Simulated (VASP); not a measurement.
Level of theory: PBE GGA with D3 dispersion (zero damping), VASP's PBE PAW potentials (set 64) (plane waves; VASP).

The input files of a VASP run:

### INCAR
```
SYSTEM  =  Sn
LCHARG  =  .FALSE.
EDIFF  =  1E-6   ! SCF stop (eV)
NSW  =  60
NELM  =  100   ! most electronic steps
ALGO  =  Normal   ! blocked Davidson
GGA  =  PE
ISMEAR  =  1   ! Methfessel-Paxton
IBRION  =  2   ! conjugate gradients
IVDW  =  11   ! D3, zero damping
LWAVE  =  .FALSE.
ISIF  =  3
LASPH  =  .TRUE.
PREC  =  Accurate
LMAXMIX  =  4   ! l cut-off of mixed one-centre charges
EDIFFG  =  -0.01   ! ionic stop
LREAL  =  .FALSE.   ! projection in real space or not
ENCUT  =  520   ! plane-wave cut-off (eV)
SIGMA  =  0.1   ! width (eV)
```

KPOINTS:
```
Automatic
0
G
9 9 9
```

### POSCAR
```
Sn
1.0
  0.0000000000   3.3069118771   3.3069118771
  3.3069118771   0.0000000000   3.3069118771
  3.3069118771   3.3069118771   0.0000000000
Sn
2
Direct
  0.0000000000   0.0000000000   0.0000000000
  0.2500000000   0.2500000000   0.2500000000
```

POTCAR, in this order: Sn_d (PBE.64 set). Program: vasp_std.

Unless said otherwise, spin-orbit coupling is left out, though it shifts the bands of the heavy elements here.

Q: Estimate the energy per atom (σ→0), dispersion energy per two-atom cell, band gap (on the k-mesh).

A: 
```
Property                                                     Value
------------------------  ----------------------------------------
energy per atom (σ→0)                               -4.022 eV/atom
dispersion energy per cell                            -34.7 kJ/mol
band gap (on the k-mesh)  none (metal, semimetal or under 0.01 eV)
```

OSZICAR:
```
...
DAV:   6    -0.769923429291E+01    0.33632E-01   -0.28275E-02  1528   0.237E+00    0.175E+00
DAV:   7    -0.768296360796E+01    0.16271E-01   -0.45396E-02  1350   0.246E+00    0.165E-01
DAV:   8    -0.768464008763E+01   -0.16765E-02   -0.50797E-03  1344   0.921E-01    0.592E-02
DAV:   9    -0.768508503334E+01   -0.44495E-03   -0.63244E-04  1526   0.159E-01    0.162E-02
DAV:  10    -0.768510029227E+01   -0.15259E-04   -0.40440E-05  1448   0.632E-02    0.566E-03
DAV:  11    -0.768510496997E+01   -0.46777E-05   -0.85668E-06  1038   0.181E-02    0.142E-03
DAV:  12    -0.768510512581E+01   -0.15584E-06   -0.23738E-07   850   0.604E-03
   1 F= -.80447475E+01 E0= -.80446345E+01  d E =-.804475E+01
```

The compound is Sn in the diamond structure, grey tin, stable below 13 °C. It was relaxed first, which changed the volume by +6 %. The start is the result of an earlier pass.
